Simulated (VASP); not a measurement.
A 70-atom supercell of SiC (4h) holds Si vacancy with a neighbouring C vacancy in charge state -1. It is relaxed twice, with the total moment held at 1 and at 3 μB. Calculation: PBE GGA, VASP's PBE PAW potentials (set 64) (plane waves; VASP). Numerical set-up: PREC = Normal, LREAL = Auto, ISYM = 0, NELECT = 281.0, EDIFF = 1E-5, 400 eV cut-off, 1×1×1 Γ-centred mesh, Gaussian smearing of 0.050 eV, potentials Si C.

The cell is charged, with a uniform compensating background. The supercell is sampled at Γ alone, which is coarse: total energies, pressure and levels can be off, energies of defects by several tenths of an eV.

### Question
Which spin state lies lower, and by how much?

### Answer
The state with 1 μB lies lower, by 0.59 eV.

The cell is a supercell with a defect, built from SiC (4h).
